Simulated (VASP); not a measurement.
## CaTlCl$_{3}$ (strained cubic perovskite): one r²SCAN single-point calculation in two programs

```xyz
5
Lattice="5.1750 0.0000 0.0000 0.0000 5.1750 0.0000 0.0000 0.0000 5.1750" Properties=species:S:1:pos:R:3 pbc="T T T"
Tl    0.0000    0.0000    0.0000
Ca    2.5875    2.5875    2.5875
Cl    2.5875    2.5875    0.0000
Cl    2.5875    0.0000    2.5875
Cl    0.0000    2.5875    2.5875
```

Datasets and cutoffs are each program's own. VASP's cell holds 44 valence electrons and the unnamed code's 44. The unnamed code's stress includes a Pulay correction; VASP's doesn't.

Cutoffs: 520 eV in VASP, 500 eV in the unnamed code. k meshes: 6×6×6 and 6×6×6.

```
                              VASP  unnamed
gap between bands v and c  4.57 eV  4.57 eV
         least direct gap  4.79 eV  4.79 eV
                 pressure  3.4 GPa  3.3 GPa
```

Band v is the last that the valence electrons fill when counted band by band, and c is the next. Levels in eV from the top of v, the unnamed code:

```csv
point,v−1,v,c,c+1
Γ,-0.35,-0.35,6.34,6.34
X,-0.40,-0.22,4.57,6.06
M,-0.84,0.00,5.45,5.63
R,0.00,0.00,6.52,6.52
```

VASP:

```json
{"point": "Γ", "v−1": "-0.34", "v": "-0.34", "c": "6.38", "c+1": "6.38"}
{"point": "X", "v−1": "-0.39", "v": "-0.22", "c": "4.57", "c+1": "6.06"}
{"point": "M", "v−1": "-0.85", "v": "0.00", "c": "5.45", "c+1": "5.63"}
{"point": "R", "v−1": "0.00", "v": "0.00", "c": "6.52", "c+1": "6.52"}
```

Cost: the r2SCAN single point behind this (5 atoms in its input) took 3.7 min (wall time) on one MPI rank of Intel Xeon Platinum 8488C. Launch command: `mpirun -np 1 vasp_std`. The host was shared with other jobs.
